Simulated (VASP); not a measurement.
# HoSbTe3 in VASP: a series of runs, part 2 of 4

VASP 6.6.1. Earlier steps stand in the parts before.

### Step 3. Single point, PBE

This run uses another cell than the first one, of 42.10 Å³/atom.

Contents of INCAR:

```
ALGO = Normal
EDIFF = 1E-6
ENCUT = 500
GGA = PE
GGA_COMPAT = F
ISIF = 2
ISMEAR = 0
LASPH = T
LCHARG = F
LMAXMIX = 6
LREAL = F
LWAVE = F
NBANDS = 24
NELM = 200
PREC = Accurate
SIGMA = 0.1
```

Contents of KPOINTS:

```
k-points
0
Gamma
  6 6 2
```

Contents of POSCAR:

```
HoSbTe3
1.0
    6.4699267028      0.0000000036      0.0000000000
   -3.2349633545      5.6031208834      0.0000000000
    0.0000000000      0.0000000000      5.8066573508
Ho Sb Te
1 1 3
Direct
    0.0000000000      0.0000000000      0.5000000000
    0.0000000000      0.0000000000      0.0000000000
    0.4998184553      0.0000000000      0.0000000000
    0.0000000000      0.4998184553      0.0000000000
    0.5001815447      0.5001815447      0.0000000000
```

Potentials or basis: VASP PAW PBE potentials, release 64 (Ho_3, Sb, Te), 4f in core.

Run with:

```
$ cat potpaw_PBE.64/Ho_3/POTCAR potpaw_PBE.64/Sb/POTCAR potpaw_PBE.64/Te/POTCAR > POTCAR
$ mpirun -np 1 vasp_std > vasp.out
```

OUTCAR:

```text
EDIFF = 1E-6
   ENCUT = 500
   GGA = PE
   ISIF = 2
   ISMEAR = 0
   LASPH = T
   LREAL = F
   NELM = 200
   PREC = Accurate

 ion  position               nearest neighbor table
   1  0.000  0.000  0.500-   2 2.90   2 2.90
   2  0.000  0.000  0.000-   1 2.90   1 2.90   4 3.23   5 3.23   3 3.23   4 3.24   5 3.24   3 3.24

   3  0.500  0.000  0.000-   2 3.23   5 3.23   5 3.23   4 3.23   4 3.23   2 3.24
   4  0.000  0.500  0.000-   2 3.23   3 3.23   3 3.23   5 3.23   5 3.23   2 3.24
   5  0.500  0.500  0.000-   2 3.23   3 3.23   3 3.23   4 3.23   4 3.23   2 3.24

  LATTYP: Found a hexagonal cell.
 ALAT       =     6.4699267028
 C/A-ratio  =     0.8974842556

  Lattice vectors:

 A1 = (   6.4699267028,   0.0000000036,   0.0000000000)
 A2 = (  -3.2349633545,   5.6031208834,   0.0000000000)
 A3 = (   0.0000000000,   0.0000000000,   5.8066573508)

Analysis of symmetry for initial positions (statically):
=====================================================================
 Subroutine PRICEL returns:
 Original cell was already a primitive cell.

 Routine SETGRP: Setting up the symmetry group for a
 hexagonal supercell.

 Subroutine GETGRP returns: Found 12 space group operations
 (whereof 12 operations were pure point group operations)
 out of a pool of 24 trial point group operations.

The static configuration has the point symmetry D_3h.

Analysis of symmetry for dynamics (positions and initial velocities):
=====================================================================
 Subroutine PRICEL returns:
 Original cell was already a primitive cell.

 Routine SETGRP: Setting up the symmetry group for a
 hexagonal supercell.

 Subroutine GETGRP returns: Found 12 space group operations
 (whereof 12 operations were pure point group operations)
 out of a pool of 24 trial point group operations.

The dynamic configuration has the point symmetry D_3h.

 Subroutine INISYM returns: Found 12 space group operations
 (whereof 12 operations are pure point group operations),
 and found     1 'primitive' translations

----------------------------------------------------------------------------------------

                                     Primitive cell

  volume of cell :     210.5017

  direct lattice vectors                    reciprocal lattice vectors
     6.469926703  0.000000004  0.000000000     0.154561256  0.089235983  0.000000000
    -3.234963355  5.603120883  0.000000000    -0.000000000  0.178471966  0.000000000
     0.000000000  0.000000000  5.806657351     0.000000000  0.000000000  0.172216120

  length of vectors
     6.469926703  6.469926703  5.806657351     0.178471966  0.178471966  0.172216120

  position of ions in fractional coordinates (direct lattice)
     0.000000000  0.000000000  0.500000000
     0.000000000  0.000000000  0.000000000
     0.499818455  1.000000000  0.000000000
     0.000000000  0.499818455  0.000000000
     0.500181545  0.500181545  0.000000000

  ion indices of the primitive-cell ions
   primitive index   ion index
                 1           1
                 2           2
                 3           3
[... 32 lines left out ...]
  0.166667 -0.000000  0.000000      6.000000
  0.333333 -0.000000  0.000000      6.000000
  0.500000 -0.000000  0.000000      3.000000
  0.166667  0.166667  0.000000      6.000000
  0.333333  0.166667  0.000000     12.000000
  0.333333  0.333333  0.000000      2.000000
  0.000000  0.000000  0.500000      1.000000
  0.166667 -0.000000  0.500000      6.000000
  0.333333 -0.000000  0.500000      6.000000
  0.500000 -0.000000  0.500000      3.000000
  0.166667  0.166667  0.500000      6.000000
  0.333333  0.166667  0.500000     12.000000
  0.333333  0.333333  0.500000      2.000000
   k-points           NKPTS =     14   k-points in BZ     NKDIM =     14   number of bands    NBANDS=     24
   number of dos      NEDOS =    301   number of ions     NIONS =      5
   total plane-waves  NPLWV =  96768
   dimension x,y,z NGX =    48 NGY =   48 NGZ =   42
   dimension x,y,z NGXF=    96 NGYF=   96 NGZF=   84
   ions per type =               1   1   3
   NGX,Y,Z   is equivalent  to a cutoff of  12.33, 12.33, 12.02 a.u.
   NGXF,Y,Z  is equivalent  to a cutoff of  24.67, 24.67, 24.05 a.u.
 SYSTEM =  unknown system
   PREC   = accura    normal or accurate (medium, high low for compatibility)
   ISTART =      0    job   : 0-new  1-cont  2-samecut
   ICHARG =      2    charge: 1-file 2-atom 10-const
   ISPIN  =      1    spin polarized calculation?
   LNONCOLLINEAR =      F non collinear calculations
   LSORBIT =      F    spin-orbit coupling
   LASPH  =      T    aspherical Exc in radial PAW
   ENCUT  =  500.0 eV  36.75 Ry    6.06 a.u.  11.80 11.80 10.59*2*pi/ulx,y,z
   NELM   =    200;   NELMIN=  2; NELMDL= -5     # of ELM steps
   EDIFF  = 0.1E-05   stopping-criterion for ELM
   LREAL  =      F    real-space projection
   EDIFFG = 0.1E-04   stopping-criterion for IOM
   NSW    =      0    number of steps for IOM
   IBRION =     -1    ionic relax: 0-MD 1-quasi-New 2-CG
   NFREE  =      0    steps in history (QN), initial steepest desc. (CG)
   ISIF   =      2    stress and relaxation
   ISYM   =      2    0-nonsym 1-usesym 2-fastsym
   POTIM  = 0.5000    time-step for ionic-motion
   TEBEG  =    0.0;   TEEND  =   0.0 temperature during run
   PSTRESS=    0.0 pullay stress
   NELECT =      32.0000    total number of electrons
   NUPDOWN=      -1.0000    fix difference up-down
   EMIN   =  10.00;   EMAX   =-10.00  energy-range for DOS
   EFERMI =   0.00;   METHOD = LEGACY
   ISMEAR =     0;   SIGMA  =   0.10  broadening in eV -4-tet -1-fermi 0-gaus
   EFERMI_NEDOS =   21; number of points for ismear=-14 and -15
   IALGO  =     38    algorithm
   IMIX   =      4    mixing-type and parameters
     AMIX     =   0.40;   BMIX     =  1.00
     AMIX_MAG =   1.60;   BMIX_MAG =  1.00
  volume/ion in A,a.u.               =      42.10       284.11
  Fermi-wavevector in a.u.,A,eV,Ry     =   0.873721  1.651094 10.386539  0.763389
  Thomas-Fermi vector in A             =   1.993152
   LORBIT       =      0    0 simple, 1 ext, 2 COOP (PROOUT), +10 PAW based schemes
   GGA     = PE    functional components
   LHFCALC =     F    Hartree Fock is set to
   AEXX    =    0.0000 exact exchange contribution
   IVDW    =     0    specifies the selected vdW correction
   LEPSILON=     F    determine dielectric tensor
   LRPA    =     F    only Hartree local field effects (RPA)
 non-spin polarized calculation
 Gauss-broadening in eV      SIGMA  =   0.10
  energy-cutoff  :      500.00
  volume of cell :      210.50
 maximum number of plane-waves:      5374
 NGX is ok and might be reduce to    48
   NGX = 23   NGY = 23   NGZ = 21

 number of electron      31.9999996 magnetization

 Free energy of the ion-electron system (eV)
  ---------------------------------------------------
  ext. energy  EPLUGINS =         0.00000000
  ---------------------------------------------------
  free energy    TOTEN  =       -16.43784755 eV

  energy without entropy =      -16.41975811  energy(sigma->0) =      -16.42880283

 E-fermi :   3.5435     XC(G=0):  -8.0010

 val. band max:        3.5269917031   @ k =   0.3333  -0.0000   0.0000
 cond. band min:       3.6105709814   @ k =   0.3333   0.3333   0.0000
 fundamental gap:      0.0835792783
 Fermi energy:         3.5434861973

 k-point     1 :       0.0000    0.0000    0.0000
  band No.  band energies     occupation
      1     -22.7031      2.00000
      2     -22.7031      2.00000
      3     -22.3458      2.00000
      4      -9.1696      2.00000
      5      -6.3457      2.00000
      6      -6.3457      2.00000
[... 367 lines left out ...]
     23       6.2665      0.00000
     24       6.2665      0.00000

------------------------ aborting loop because EDIFF is reached ----------------------------------------

  FORCE on cell =-STRESS in cart. coord.  units (eV):
  Direction    XX          YY          ZZ          XY          YZ          ZX
  --------------------------------------------------------------------------------------
  -------------------------------------------------------------------------------------
  Total       -0.0620831     -0.0620831      0.2903484     -0.0000000      0.0000000      0.0000000
  in kB       -0.4725287     -0.4725287      2.2099095     -0.0000000      0.0000000      0.0000000
  external PRESSURE =       0.4216174 kB  Pullay stress =       0.0000000 kB

 VOLUME and BASIS-vectors are now :
 -----------------------------------------------------------------------------
  energy-cutoff  :      500.00
  volume of cell :      210.50
      direct lattice vectors                 reciprocal lattice vectors
     6.469926703  0.000000004  0.000000000     0.154561256  0.089235983  0.000000000
    -3.234963355  5.603120883  0.000000000    -0.000000000  0.178471966  0.000000000
     0.000000000  0.000000000  5.806657351     0.000000000  0.000000000  0.172216120

 POSITION                                       TOTAL-FORCE (eV/Angst)
 -----------------------------------------------------------------------------------
      0.00000      0.00000      2.90333         0.000000     -0.000000      0.000000
      0.00000      0.00000      0.00000         0.000000     -0.000000      0.000000
      3.23379      0.00000      0.00000         0.000987      0.000000     -0.000000
     -1.61689      2.80054      0.00000        -0.000494      0.000855      0.000000
      1.61807      2.80258      0.00000        -0.000494     -0.000855      0.000000
 -----------------------------------------------------------------------------------
    total drift:                               -0.000000     -0.000000      0.000000

  FREE ENERGIE OF THE ION-ELECTRON SYSTEM (eV)
  ---------------------------------------------------
  free  energy   TOTEN  =       -16.4378475536 eV

  energy  without entropy=      -16.4197581068  energy(sigma->0) =      -16.42880283
```

It took 83 s on 1 thread of Intel Xeon Platinum 8488C (Sapphire Rapids), shared host; peak memory 0.33 GiB.

Results:

```yaml
Free_energy: -16.4378 eV
Pressure: 0.0 GPa
Band_gap_on_the_k_mesh: zero (bands 16 and 17 overlap by 1.83 eV)
```

Levels at points of the mesh, in eV from the Fermi level:
```tsv
k point	band 13	band 14	band 15	band 16	band 17	band 18	band 19	band 20
(0.00, 0.00, 0.00)	-0.61	-0.41	-0.30	0.51	0.51	1.05	1.05	1.15
(0.50, 0.00, 0.00)	-1.56	-1.21	-0.99	-0.64	-0.52	0.23	1.17	1.19
(0.00, 0.00, 0.50)	-1.10	-1.10	0.84	0.84	1.11	1.17	1.65	1.65
(0.50, 0.00, 0.50)	-1.73	-1.67	-1.10	-1.10	-0.99	0.68	1.13	1.24
```

Caveat: the k points lie up to 0.54 Å⁻¹ apart, too coarse for converged energies and pressures of a metal; spin-orbit coupling is left out, which moves the levels of the heavy elements; the 4f electrons are frozen in the core, so they carry no moment and show no levels. Spin polarisation is off, so any magnetic state and its effect on volume and gap are missing.

(Part 2 of 4 ends here.)

The gap in the log of VASP goes by the Fermi energy; the results here count the filled bands.